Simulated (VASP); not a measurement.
A cell of MgSe (rock salt) near equilibrium:

```
CELL_PARAMETERS angstrom
      0.00000     2.72382     2.72382
      2.72382     0.00000     2.72382
      2.72382     2.72382     0.00000
ATOMIC_POSITIONS crystal
  Mg 0.00000 0.00000 0.00000
  Se 0.50000 0.50000 0.50000
```

The numbers are results of PBEsol GGA, VASP's PBE PAW potentials (set 64) (plane waves; VASP), not measurements.

```csv
run,ΔE (meV/atom),σxx,σyy,σzz,"largest shear component, with its sign (GPa)",largest force (eV/Å),gap (eV)
as it is,0.0,0.02,0.02,0.02,0.00,0.000,1.76
after one change,0.1,0.02,0.02,0.02,0.22,0.000,1.74
```
Stress is in GPa, positive when the cell is compressed; gaps are those on the k-mesh, and 0.00 means metallic.

Q: Name the change that produced these shifts.
(A) biaxial strain of +1.5 % in the xz plane
(B) isotropic strain of +1.5 %
(C) shear strain γ_xz = -0.5 %
(D) biaxial strain of -4.0 % in the xy plane

A: C, shear strain γ_xz = -0.5 %

The compound is MgSe in the rock salt structure.
